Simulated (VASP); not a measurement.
Given:

```yaml
crystal:
  lattice:
    - [1.13335, -1.96302, 0.00000]
    - [1.13335, 1.96302, 0.00000]
    - [0.00000, 0.00000, 3.55749]
  atoms:
    - { symbol: Be, position: [0.33333, 0.66667, 0.25000] }
    - { symbol: Be, position: [0.60049, 0.26716, 0.75000] }
```

All values below come from PBE GGA, VASP's PBE PAW potentials (set 64) (plane waves; VASP). Run with 480 eV cut-off, 18×18×10 Γ-centred mesh, first-order Methfessel-Paxton smearing of 0.10 eV, potentials Be.

Q: Which forces act on the atoms, in eV/Å?

A: 
```json
[
 {"atom": "Be1", "Fx": "-0.524", "Fy": "-0.089", "Fz": "0.000"},
 {"atom": "Be2", "Fx": "0.524", "Fy": "0.089", "Fz": "0.000"}
]
```

Q: Give the stress tensor in GPa (positive for a compressed cell).

A: 
```
-1.14   3.87   0.00
 3.87  -0.57   0.00
 0.00   0.00   3.16
```
The pressure is its mean diagonal, 0.48 GPa.

The compound is Be in the hcp structure. This cell was strained or had an atom moved on purpose.
